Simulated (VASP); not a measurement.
VASP runs on C (graphite) share one base input (PBE GGA, plane waves, VASP's PBE PAW potentials (set 64)) and change the settings named in each case.

KPOINTS:
```
kpoints
0
G
 13 13 4
```

### INCAR
```
# general
SYSTEM  =  C
PREC    =  Accurate
ENCUT   =  520
LREAL   =  .FALSE.
LASPH   =  .TRUE.

# electronic loop
EDIFF   =  1E-6
NELM    =  100
ALGO    =  Normal

# smearing
ISMEAR  =  1
SIGMA   =  0.1

# functional
GGA     =  PE

# ions
ISIF    =  2

# output
LWAVE   =  .FALSE.
LCHARG  =  .FALSE.
```

### POSCAR
```
C
1
    1.2546000000    -2.1730300000     0.0000000000
    1.2546000000     2.1730300000     0.0000000000
    0.0000000000     0.0000000000     6.8442000000
C
4
Direct
  0.0000000000   0.0000000000   0.2500000000
  0.0000000000   0.0000000000   0.7500000000
  0.3333330000   0.6666670000   0.2500000000
  0.6666670000   0.3333330000   0.7500000000
```

POTCAR, in this order: C (PBE.64 set). Program: vasp_std.

```tsv
change	P (GPa)	electronic steps
base run	-11.73	11
ALGO = Fast	-11.76	21
ALGO = VeryFast	-11.71	20
ALGO = All	-11.74	15
ALGO = Damped	-11.73	22
ALGO = Conjugate	-11.74	15
```

The compound is C in the graphite structure. The cell was not relaxed at this level: it is stretched beyond graphite's measured lattice, both in the plane and along c, and the in-plane stretch gives most of the negative pressure. All the algorithms reach the same energy, so the small scatter in pressure is what the electronic convergence leaves over, not a physical effect.
